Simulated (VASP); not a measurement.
TlPbCl₃ in VASP 6.6.1, single-point calculation

INCAR

```
NSW = 0
GGA = PE
ISIF = 2
ISMEAR = -1
PREC = High
EDIFF = 1E-7
SIGMA = 0.02
ENCUT = 520
NBANDS = 32
LWAVE = .FALSE.
IBRION = -1
LCHARG = .FALSE.
LREAL = .FALSE.
LASPH = .TRUE.
NELM = 120
```

KPOINTS

```
KPOINTS created by Atomic Simulation Environment
0
Gamma
4 4 4
0 0 0
```

POSCAR

```
Tl Pb Cl
 1.0000000000000000
     5.7381711168000002    0.0000000000000000    0.0000000000000000
     0.0000000000000000    5.7381711168000002    0.0000000000000000
     0.0000000000000000    0.0000000000000000    5.7381711168000002
 Tl  Pb  Cl
   1   1   3
Cartesian
  0.0000000000000000  0.0000000000000000  0.0000000000000000
  2.8690855584000001  2.8690855584000001  2.8690855584000001
  2.8690855584000001  2.8690855584000001  0.0000000000000000
  2.8690855584000001  0.0000000000000000  2.8690855584000001
  0.0000000000000000  2.8690855584000001  2.8690855584000001
```

The recommended PBE PAW datasets give the neutral cell 48 valence electrons.

Command

```
mpirun -np 1 vasp_std
```

Q: How does this run end, and what does it give?

A: It converged. Results: gap between bands v and c on the k mesh 2.09 eV; least direct gap on the k mesh 2.29 eV; pressure -0.6 GPa. Band v is the last that the valence electrons fill when counted band by band, and c is the next.

OSZICAR

```
N       E                     dE             d eps       ncg     rms          rms(c)
DAV:   1     0.415195539451E+03    0.41520E+03   -0.21459E+04   640   0.136E+03
DAV:   2     0.313697089028E+02   -0.38383E+03   -0.36195E+03   720   0.332E+02
DAV:   3    -0.165444186162E+02   -0.47914E+02   -0.47177E+02   832   0.117E+02
DAV:   4    -0.179299613620E+02   -0.13855E+01   -0.13841E+01   752   0.248E+01
DAV:   5    -0.179781484335E+02   -0.48187E-01   -0.48182E-01   904   0.437E+00    0.520E+00
DAV:   6    -0.166387980491E+02    0.13394E+01   -0.18453E+00   864   0.131E+01    0.335E+00
DAV:   7    -0.164987161158E+02    0.14008E+00   -0.91812E-01   808   0.417E+00    0.206E+00
DAV:   8    -0.164896869232E+02    0.90292E-02   -0.17340E-01   840   0.293E+00    0.496E-01
DAV:   9    -0.164783921625E+02    0.11295E-01   -0.45011E-02   888   0.141E+00    0.243E-01
DAV:  10    -0.164792200681E+02   -0.82791E-03   -0.55485E-03   856   0.413E-01    0.843E-02
DAV:  11    -0.164792259203E+02   -0.58522E-05   -0.67145E-04   808   0.153E-01    0.226E-02
DAV:  12    -0.164792351146E+02   -0.91943E-05   -0.10657E-04   808   0.582E-02    0.845E-03
DAV:  13    -0.164792372241E+02   -0.21094E-05   -0.56263E-06   944   0.153E-02    0.524E-03
DAV:  14    -0.164792381522E+02   -0.92817E-06   -0.19734E-06   808   0.799E-03    0.181E-03
DAV:  15    -0.164792380540E+02    0.98268E-07   -0.16114E-07   664   0.262E-03
   1 F= -.16479238E+02 E0= -.16479238E+02  d E =-.717710E-12
```

On sound settings PBE gives a gap of 2.09 eV on its mesh and a pressure of -0.6 GPa for the intended cell.

Timing: the VASP run behind this (5 atoms in its input) took 50 s of wall time on one MPI rank of Intel Xeon Platinum 8488C. The host was shared with other jobs, which can slow a run.
